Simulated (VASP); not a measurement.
All values below come from rev-vdW-DF2, VASP's PBE PAW potentials (set 64) (plane waves; VASP 6.6.1).

VASP ran on this input.

File POSCAR:
```
MgSe
1
    0.0000000000     2.7917545989     2.7917545989
    2.7917545989     0.0000000000     2.7917545989
    2.7917545989     2.7917545989     0.0000000000
Mg Se
1 1
Direct
  0.0000000000   0.0000000000   0.0000000000
  0.5000000000   0.5000000000   0.5000000000
```

**INCAR**
```
SYSTEM = MgSe
PREC = Accurate
ENCUT = 520
EDIFF = 1E-7
NELM = 100
ALGO = Normal
LREAL = .FALSE.
LASPH = .TRUE.
ISMEAR = 0
SIGMA = 0.05
GGA = MK
PARAM1 = 0.1234568
PARAM2 = 0.7114
ZAB_VDW = -1.8867
LUSE_VDW = .TRUE.
AGGAC = 0.0
LMAXMIX = 4
LWAVE = .FALSE.
LCHARG = .FALSE.
ISIF = 2
```

KPOINTS:
```
Automatic
0
G
 8 8 8
```

POTCAR, in this order: Mg Se (PBE.64 set). Program: vasp_std.

The run wrote:

File OSZICAR:
```
       N       E                     dE             d eps       ncg     rms          rms(c)
DAV:   1     0.274122771979E+02    0.27412E+02   -0.36898E+03   464   0.808E+02
DAV:   2    -0.428628152251E+01   -0.31699E+02   -0.30611E+02   632   0.101E+02
DAV:   3    -0.530075045341E+01   -0.10145E+01   -0.10145E+01   536   0.254E+01
DAV:   4    -0.530510196400E+01   -0.43515E-02   -0.43515E-02   744   0.193E+00
DAV:   5    -0.530510489376E+01   -0.29298E-05   -0.29298E-05   520   0.409E-02    0.283E+00
DAV:   6    -0.499882278879E+01    0.30628E+00   -0.72025E-01   512   0.387E+00    0.171E+00
DAV:   7    -0.495708259066E+01    0.41740E-01   -0.25028E-01   584   0.245E+00    0.901E-01
DAV:   8    -0.495722754233E+01   -0.14495E-03   -0.11195E-02   512   0.838E-01    0.226E-01
DAV:   9    -0.495715917557E+01    0.68367E-04   -0.17370E-04   672   0.947E-02    0.141E-01
DAV:  10    -0.495717778840E+01   -0.18613E-04   -0.27995E-04   568   0.916E-02    0.286E-02
DAV:  11    -0.495717063628E+01    0.71521E-05   -0.32411E-05   528   0.288E-02    0.111E-02
DAV:  12    -0.495717084024E+01   -0.20396E-06   -0.20704E-06   584   0.908E-03    0.918E-04
DAV:  13    -0.495717082382E+01    0.16418E-07   -0.39892E-08   344   0.128E-03
   1 F= -.49571708E+01 E0= -.49571708E+01  d E =-.109339E-16
```

**OUTCAR**
```
------------------------ aborting loop because EDIFF is reached ----------------------------------------
  FORCE on cell =-STRESS in cart. coord.  units (eV):
  Direction    XX          YY          ZZ          XY          YZ          ZX
  --------------------------------------------------------------------------------------
  Total       -0.8858536     -0.8858536     -0.8858536      0.0000000      0.0000000      0.0000000
  in kB      -32.6145055    -32.6145055    -32.6145055      0.0000000      0.0000000      0.0000000
  external PRESSURE =     -32.6145055 kB  Pullay stress =       0.0000000 kB
  volume of cell :       43.52
      direct lattice vectors                 reciprocal lattice vectors
     0.000000000  2.791754599  2.791754599    -0.179098836  0.179098836  0.179098836
     2.791754599  0.000000000  2.791754599     0.179098836 -0.179098836  0.179098836
     2.791754599  2.791754599  0.000000000     0.179098836  0.179098836 -0.179098836
 POSITION                                       TOTAL-FORCE (eV/Angst)
 -----------------------------------------------------------------------------------
      0.00000      0.00000      0.00000        -0.000000     -0.000000      0.000000
      2.79175      2.79175      2.79175         0.000000      0.000000     -0.000000
 -----------------------------------------------------------------------------------
    total drift:                               -0.000000     -0.000000      0.000000
  FREE ENERGIE OF THE ION-ELECTRON SYSTEM (eV)
  ---------------------------------------------------
  free  energy   TOTEN  =        -4.9571708238 eV

  energy  without entropy=       -4.9571708238  energy(sigma->0) =       -4.95717082
```
(Selected blocks of OUTCAR.)

OUTCAR:
```
 val. band max:        2.5785692556   @ k =   0.0000   0.0000   0.0000

 cond. band min:       4.2552762520   @ k =   0.5000   0.5000   0.0000


 Fermi energy:         2.8540091070

 k-point     1 :       0.0000    0.0000    0.0000
  band No.  band energies     occupation
      1      -9.9906      2.00000
      2       2.5786      2.00000
      3       2.5786      2.00000
      4       2.5786      2.00000
      5       4.7173      0.00000
      6      10.0345      0.00000
      7      10.0345      0.00000
      8      10.0345      0.00000

 k-point     2 :       0.1250    0.0000    0.0000
  band No.  band energies     occupation
      1      -9.8748      2.00000
      2       1.4088      2.00000
      3       2.4928      2.00000
      4       2.4928      2.00000
      5       5.7065      0.00000
      6       9.6811      0.00000
      7      10.2115      0.00000
      8      10.2115      0.00000

 k-point     3 :       0.2500    0.0000    0.0000
  band No.  band energies     occupation
      1      -9.5680      2.00000
      2      -0.2424      2.00000
      3       2.3055      2.00000
      4       2.3055      2.00000
      5       6.4630      0.00000
      6       9.5474      0.00000
      7       9.5474      0.00000
      8       9.9965      0.00000

 k-point     4 :       0.3750    0.0000    0.0000
  band No.  band energies     occupation
      1      -9.2092      2.00000
      2      -1.4974      2.00000
      3       2.1404      2.00000
      4       2.1404      2.00000
      5       6.4282      0.00000
      6       8.8385      0.00000
      7       8.8385      0.00000
      8      10.6382      0.00000

 k-point     5 :       0.5000    0.0000    0.0000
  band No.  band energies     occupation
      1      -9.0393      2.00000
      2      -1.9772      2.00000
      3       2.0773      2.00000
      4       2.0773      2.00000
      5       6.3497      0.00000
      6       8.5895      0.00000
      7       8.5895      0.00000
...
```

The compound is MgSe in the rock salt structure. This cell is one point of a volume scan, at 1.06 of the reference volume.
